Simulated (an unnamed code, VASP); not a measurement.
# HfO2 in two plane-wave programs

Aim: how closely do two programs agree when they are given the same cell, functional and k mesh? Of the first pair: The structure shown is the start of the unnamed-code relaxation below; VASP solves that cell, so the two are compared at the walk's first step.

Calculated with the unnamed code; plane waves, with VASP 6.6.1 beside it; PBE.

**1. Set-up**

The cell holds 3 atoms: 1 Hf and 2 O. Its edges and angles: a = 3.118 Å, b = 3.189 Å, c = 28.700 Å, α = 90.0°, β = 90.0°, γ = 119.3°. Vacuum lies along c.

**2. The unnamed code: relaxation, PBE**

The unnamed code runs on its PAW soft_1 files.

The two programs are compared at the cell with which this relaxation starts, whose forces are those of its first step.

input.yaml

```yaml
crystal:
  lattice:
    - [3.1181450886, 0.0, 0.0]
    - [-1.5590725443, 2.7814046452, 0.0]
    - [0.0, 0.0, 28.7]
  atoms:
    - { symbol: Hf, position: [0.3334853153, 0.6669706305, 0.3484320557] }
    - { symbol: O, position: [0.6665906757, 0.3331813514, 0.3888802903] }
    - { symbol: O, position: [0.6665906757, 0.3331813514, 0.3079838212] }
  periodic: [true, true, false]
kpoints:
  mp_grid: { grid: [12, 12, 1] }
hamiltonian:
  xc: pbe
  pseudopotentials: { kind: paw, paw: { folder: soft_1 } }
scf:
  occupations: { method: fixed }
output:
  forces: true
  stress: true
  eigenvalues: true
relax:
  adjacent_minimum: "off"
  f_tol: 0.001
  max_steps: 60
```

Run with:

```console
$ dft run input.yaml --threads 4 --pin off --max-ram 16384MiB --backend cpu --events-out ev --progress --plain --runs-dir out
```

Numbers of over 12 decimals in the logs are rounded to 6 here.

Log:

```text
Warning: output.stress: scf.convergence.dr2_threshold = 1e-9 eV (the default of a walk held to its f_tol) is looser than the 3e-10 eV advised for a printed stress (1e-10 eV for each atom of the cell: 3). What an SCF threshold leaves in a stress goes as its square root, and in the free energy as the threshold itself, and one threshold admits the most on a small cell: [figures from the program's tests cut] Every solve  [...]
Engine: dft, aarch64-unknown-linux-gnu
Pseudopotentials: kind: paw
Pseudopotential: Hf, paw, valence charge 26, recommended cutoff 420 eV (normal), soft_1/Hf.paw
Pseudopotential: O, paw, valence charge 6, recommended cutoff 420 eV (normal), soft_1/O.paw
Functional definition: PBE
  parameter kappa = 0.804
  parameter beta = 0.066725
  exchange = pbe_x(kappa = kappa, mu = beta*pi^2/3)
  correlation = pbe_c(beta = beta)
Crystal: 3 atoms, lattice volume = 248.910 Å³
Basis set: ecut = 420 eV, 4863 PW (Γ), exchange–correlation on 48×48×384 points (8 copies of the dense FFT grid, shifted against one another)
Bands: 23, of which v1, the nominal top of the filled ones, is band 19 counted from 1 (18 counted from 0)
Symmetry: 4 space group operations
Space group: Amm2 (ITA 38), of the structure as read, at distance tolerance 6.3e-5 Å
k-points: 43 of 144 (time reversal used)
Non-local potential: Hf, projectors of the file, l = 0: 3, l = 1: 2, l = 2: 2, l = 3: 3
Non-local potential: O, projectors of the file, l = 0: 2, l = 1: 2, l = 2: 1
PAW form: soft (Blöchl's): semilocal exchange-correlation on the pseudo side does not see the compensation charge
PAW one-centre angular grid: Hf, 590 points (default); XC on 64 Gauss nodes
PAW one-centre angular grid: O, 110 points (default); XC on 64 Gauss nodes
Initial density: superposition of atomic densities (neutral atoms: chi_scale 0, normalization atom)
Initial wavefunctions: pseudopotential atomic-orbital guess
Functional: x = pbe(κ = 0.804, μ = 0.219515), c = pbe(β = 0.066725)
SCF iter   1: F=—  HF=-16864.324271 eV  |F-HF|=—  |Δ(HF+E_count)|=         —  Δρ=7.47e-2  dr2=1.63e1  ethr=3.10e-3  ⟨swp⟩=6.9  Hψ=5220  notcnv=0  defer=75
preconditioner: auto → Resta (q_TF=auto, 1.995 Å⁻¹)  ε∞=1.6  [insulator: Δε(μ)=5.408 eV  Ē_g=17.600 eV  n_scr=18 (ndim 8)  ℏωp=14.1 eV  f_vac=0.806  ε∞_Penn≈1.6  vacuum switching on, ρ_ref=2.2e-2 e/Å³]
SCF iter   2: F=—  HF=-16861.591030 eV  |F-HF|=—  |Δ(HF+E_count)|=    2.73e0  Δρ=5.96e-2  dr2=6.83e0  ethr=3.10e-3  ⟨swp⟩=5.3  Hψ=3716  notcnv=0  defer=68
SCF iter   3: F=—  HF=-16860.233248 eV  |F-HF|=—  |Δ(HF+E_count)|=    1.36e0  Δρ=1.24e-2  dr2=3.46e-1  ethr=3.10e-3  ⟨swp⟩=4.3  Hψ=2903  notcnv=0  defer=76
SCF iter   4: F=—  HF=-16860.206514 eV  |F-HF|=—  |Δ(HF+E_count)|=   2.67e-2  Δρ=5.46e-3  dr2=1.09e-1  ethr=9.11e-4  ⟨swp⟩=4.0  Hψ=2741  notcnv=0  defer=85
SCF iter   5: F=—  HF=-16860.175231 eV  |F-HF|=—  |Δ(HF+E_count)|=   3.13e-2  Δρ=2.32e-3  dr2=2.35e-2  ethr=2.88e-4  ⟨swp⟩=3.1  Hψ=2232  notcnv=0  defer=86
SCF iter   6: F=—  HF=-16860.169881 eV  |F-HF|=—  |Δ(HF+E_count)|=   5.35e-3  Δρ=4.74e-4  dr2=7.62e-4  ethr=6.19e-5  ⟨swp⟩=3.2  Hψ=1950  notcnv=0  defer=86
SCF iter   7: F=—  HF=-16860.169759 eV  |F-HF|=—  |Δ(HF+E_count)|=   1.22e-4  Δρ=1.44e-4  dr2=4.26e-5  ethr=2.01e-6  ⟨swp⟩=3.3  Hψ=2352  notcnv=0  defer=86
SCF iter   8: F=—  HF=-16860.169754 eV  |F-HF|=—  |Δ(HF+E_count)|=   4.99e-6  Δρ=2.93e-5  dr2=2.84e-6  ethr=1.12e-7  ⟨swp⟩=3.5  Hψ=2348  notcnv=0  defer=86
SCF iter   9: F=—  HF=-16860.169753 eV  |F-HF|=—  |Δ(HF+E_count)|=   8.88e-7  Δρ=9.35e-6  dr2=3.66e-7  ethr=7.46e-9  ⟨swp⟩=3.2  Hψ=2269  notcnv=0  defer=86
iter 10 did not close the SCF: its close was put off until two iterations running show no level that it waits for move by more than its bar (scf_convergence_deferred on its scf_iter line)
SCF iter  10: F=-16860.169753 eV  HF=-16860.169753 eV  |F-HF|=8.00e-10  |Δ(HF+E_count)|=   9.71e-8  Δρ=1.04e-6  dr2=2.09e-9  ethr=2.63e-10  ⟨swp⟩=15.8  Hψ=7548  notcnv=0
SCF iter  11: F=-16860.169753 eV  HF=-16860.169753 eV  |F-HF|=1.06e-10  |Δ(HF+E_count)|=  1.82e-11  Δρ=3.04e-7  dr2=1.57e-10  ethr=5.51e-12  ⟨swp⟩=2.8  Hψ=3833  notcnv=0
SCF 1 converged in 11 iterations: F = -16860.169753 eV  dr2 = 1.57e-10
  greatest PAW one-centre occupation: 0.999 electrons in one spin orbital (limit 2), on the Hf atom at site 0 (counted from 0), in its partial waves of l = 0
relax step   1: F+E_penalty+E_count = -16860.16975313 eV  Δ(F+E_penalty+E_count) = +0.000e0 eV  max|allowed force component| = 5.324e-2 eV/Å  Δτ_max = 0.0000 Å  (11 SCF iters, dr2 threshold 1.00e-7 eV, accepted)
[...]
relax step   2: F+E_penalty+E_count = -16860.16980155 eV  Δ(F+E_penalty+E_count) = -4.841e-5 eV  max|allowed force component| = 4.111e-2 eV/Å  Δτ_max = 0.0035 Å  (5 SCF iters, dr2 threshold 1.77e-7 eV, accepted)
[...]
relax step   3: F+E_penalty+E_count = -16860.16986402 eV  Δ(F+E_penalty+E_count) = -6.247e-5 eV  max|allowed force component| = 8.752e-3 eV/Å  Δτ_max = 0.0015 Å  (4 SCF iters, dr2 threshold 1.06e-7 eV, accepted)
[...]
relax step   4: F+E_penalty+E_count = -16860.16986592 eV  Δ(F+E_penalty+E_count) = -1.896e-6 eV  max|allowed force component| = 5.833e-3 eV/Å  Δτ_max = 0.0002 Å  (4 SCF iters, dr2 threshold 4.79e-9 eV, accepted)
[...]
relax step   5: F+E_penalty+E_count = -16860.16986744 eV  Δ(F+E_penalty+E_count) = -1.518e-6 eV  max|allowed force component| = 1.334e-4 eV/Å  Δτ_max = 0.0003 Å  (4 SCF iters, dr2 threshold 2.13e-9 eV, accepted)
[...]
relax step   6: F+E_penalty+E_count = -16860.16986744 eV  Δ(F+E_penalty+E_count) = -1.670e-9 eV  max|allowed force component| = 1.303e-4 eV/Å  Δτ_max = 0.0000 Å  (3 SCF iters, accepted)
SCF converged after 3 iterations
Free energy (F): -16860.169867 eV
Harris-Foulkes:  -16860.169867 eV  (|F-HF|=2.87e-10)
Internal energy: -16860.169867 eV  (E = F + TS)
E sigma→0 (E₀):  -16860.169867 eV
Fermi energy:    -7.993017 eV
--- Per-component energies (eV) ---
  E_band       = -859.505389
  E_kinetic    = 739.202320
  E_local      = -101430.809261  (includes V_loc(G=0)·N_el)
  E_nonlocal   = 166.811902
  E_hartree    = 50123.914204
  E_xc         = -408.449910
  E_vxc        = -435.771805  (∫ρ·V_xc dr)
  E_paw        = -8023.246191  (= ΣΔE_a)
  E_vpaw       = -146.767691  (= ΣTr[D̂ρ^β])
  E_aug_tail   = 0.001625  (compensation charges beyond the density's cutoff)
  E_ewald      = 41972.405443
  E_smearing   = -0.000000  (= −TS)
  E_closure    = -0.000000  (closes the sum)
  Σ components = -16860.169867   (vs F -16860.169867, Δ=0.00e0)
--- Forces (eV/Å), atoms counted from 1 ---
  atom   1  Hf     0.00000000    -0.00005459     0.00000000
  atom   2  O      0.00000000     0.00003135    -0.00013035
  atom   3  O      0.00000000     0.00003135     0.00013035
  max |Σ_I F_I| component: 8.12e-6 eV/Å
--- 2D stress c σ (N/m, compression-positive) ---
       -2.118178       0.000000       0.000000
        0.000000      -4.703429       0.000000
        0.000000       0.000000       0.000000
  P = ½ c Tr σ = -3.4108 N/m
--- Band table (eV; the first three rows and the last of 43) ---
  k-point 0: bands = [... 15 lower, -11.0658, -9.8300, -9.7866, -8.1863, -4.6161, -2.9913, -2.2526, -1.8952]
  k-point 1: bands = [... 15 lower, -10.9745, -9.9194, -9.8640, -8.1386, -4.4460, -3.2192, -1.9367, -1.9144]
  k-point 2: bands = [... 15 lower, -10.7241, -10.1349, -10.0649, -8.0622, -4.7190, -2.6669, -2.1792, -1.7802]
  k-point 42: bands = [... 15 lower, -11.0600, -10.1178, -9.8756, -8.0822, -6.0746, -2.5096, -1.4445, -0.3821]
--- Relaxed structure (6 steps of the walk, 6 accepted, 0 SCFs on fresh bases) ---
  F+E_penalty+E_count = -16860.16986744 eV   max|allowed force component| = 1.303e-4 eV/Å
  cell:  # Å, volume = 248.9100 Å³
    - [3.1181450886, 0.0, 0.0]
    - [-1.5590725443, 2.7814046452, 0.0]
    - [0.0, 0.0, 28.7]
  atoms:
    - { symbol: Hf, position: [0.333331, 0.666661, 0.348432] }
    - { symbol: O, position: [0.666668, 0.333336, 0.388813] }
    - { symbol: O, position: [0.666668, 0.333336, 0.308051] }
```

The job ended after 30 s (4 threads of Arm Neoverse V2, shared host; peak memory 0.64 GiB).

In the SCF lines HF is the Harris–Foulkes energy and dr2 the Hartree energy of the density residual, in eV; the loop may stop once dr2 is under the threshold and the program's other checks hold. Hψ counts applications of the Hamiltonian.

**3. VASP: single point, PBE, start cell, pair 1**

The same cell, functional and mesh now go to VASP, with its own data sets.

Lines of VASP's logs that name or quote its potential files are left out.

INCAR

```
SYSTEM = HfO2
PREC = Accurate
ENCUT = 520
EDIFF = 1E-06
NELM = 120
ISMEAR = 0
SIGMA = 0.01
LREAL = .FALSE.
ALGO = Normal
GGA = PE
NBANDS = 17
LASPH = .TRUE.
LORBIT = 11
LWAVE = .FALSE.
LCHARG = .FALSE.
ISIF = 2
LDIPOL = .TRUE.
IDIPOL = 3
DIPOL = 0.5 0.5 0.348
LVHAR = .TRUE.
GGA_COMPAT = .FALSE.
EFERMI = MIDGAP
NELMDL = -8
```

POSCAR

```
HfO2
1.0
    3.1181450886      0.0000000000      0.0000000000
   -1.5590725443      2.7814046452      0.0000000000
    0.0000000000      0.0000000000     28.7000000000
Hf O
1 2
Direct
    0.3334852775      0.6669705550      0.3484320557
    0.6665907934      0.3331812944      0.3888802787
    0.6665907934      0.3331812944      0.3079838328
```

KPOINTS

```
Automatic mesh
0
Gamma
12 12 1
0 0 0
```

Potentials, in the order of the species: Hf_pv and O (PBE family, release 64).

Run with:

```console
$ mpirun -np 1 vasp_std
```

Log:

```text
[banner, memory and clock lines left out]
running    1 mpi-ranks, on    1 nodes
 distrk:  each k-point on    1 cores,    1 groups
 distr:  one band on    1 cores,    1 groups

 POSCAR found type information on POSCAR HfO
 POSCAR found :  2 types and       3 ions
 LDA part: xc-table for (Slater+PW92), standard interpolation
 POSCAR, INCAR and KPOINTS ok, starting setup
 FFT: planning ... GRIDC
 FFT: planning ... GRID_SOFT
 FFT: planning ... GRID
 WAVECAR not read
 entering main loop
       N       E                     dE             d eps       ncg     rms          rms(c)
DAV:   1     0.144873420035E+03    0.14487E+03   -0.10165E+04  1822   0.954E+02
DAV:   2    -0.138828520621E+02   -0.15876E+03   -0.15224E+03  2089   0.214E+02
DAV:   3    -0.335039185404E+02   -0.19621E+02   -0.19553E+02  1821   0.810E+01
DAV:   4    -0.338339507027E+02   -0.33003E+00   -0.32902E+00  2248   0.115E+01
DAV:   5    -0.338370408647E+02   -0.30902E-02   -0.30862E-02  1954   0.107E+00
DAV:   6    -0.338371151751E+02   -0.74310E-04   -0.74287E-04  2214   0.160E-01
DAV:   7    -0.338371176649E+02   -0.24898E-05   -0.24893E-05  2075   0.261E-02
DAV:   8    -0.338371177672E+02   -0.10229E-06   -0.10225E-06  2026   0.526E-03    0.460E+01
DAV:   9    -0.283871728925E+02    0.54499E+01   -0.27271E+01  1615   0.350E+01    0.440E+01
DAV:  10    -0.281545945302E+02    0.23258E+00   -0.16586E+00  1791   0.921E+00    0.326E+01
DAV:  11    -0.281204665240E+02    0.34128E-01   -0.47194E-01  1837   0.610E+00    0.104E+01
DAV:  12    -0.280895380618E+02    0.30928E-01   -0.66870E-02  1641   0.201E+00    0.121E+00
DAV:  13    -0.280897338161E+02   -0.19575E-03   -0.46835E-03  2122   0.484E-01    0.609E-01
DAV:  14    -0.280896926686E+02    0.41148E-04   -0.18671E-04  1995   0.925E-02    0.299E-01
DAV:  15    -0.280897125709E+02   -0.19902E-04   -0.11090E-04  1859   0.600E-02    0.117E-01
DAV:  16    -0.280897311838E+02   -0.18613E-04   -0.12433E-05  2012   0.246E-02    0.369E-02
DAV:  17    -0.280897826781E+02   -0.51494E-04   -0.13339E-05  1885   0.179E-02    0.665E-02
DAV:  18    -0.280898496323E+02   -0.66954E-04   -0.10128E-05  1813   0.140E-02    0.920E-03
DAV:  19    -0.280898920127E+02   -0.42380E-04   -0.29610E-06  1934   0.716E-03    0.521E-03
DAV:  20    -0.280899099876E+02   -0.17975E-04   -0.79625E-07  1681   0.322E-03    0.127E-03
DAV:  21    -0.280899324632E+02   -0.22476E-04   -0.65485E-07  1445   0.268E-03    0.570E-04
DAV:  22    -0.280899387693E+02   -0.63061E-05   -0.17465E-07  1436   0.115E-03    0.105E-03
DAV:  23    -0.280899446672E+02   -0.58979E-05   -0.26376E-07  1455   0.125E-03    0.238E-04
DAV:  24    -0.280899456323E+02   -0.96509E-06   -0.14968E-08  1205   0.404E-04
   1 F= -.28089946E+02 E0= -.28089946E+02  d E =0.000000E+00
```

(Continued in part 2 of 2.)

[Lines on the potential files, build, host, timing and source positions are cut from VASP's logs without a mark.]

[Logs are printed without paths, hosts, clocks, repeated set-up lines and the standing remarks that a program may print on its own settings, such as how far it seeks lower states.]

[Hosts, paths, dates, database ids (printed as entryN), source tags and the programs' standing remarks are cut or masked in the printed files.]

[VASP runs that did not converge can be left out without a line of their own.]
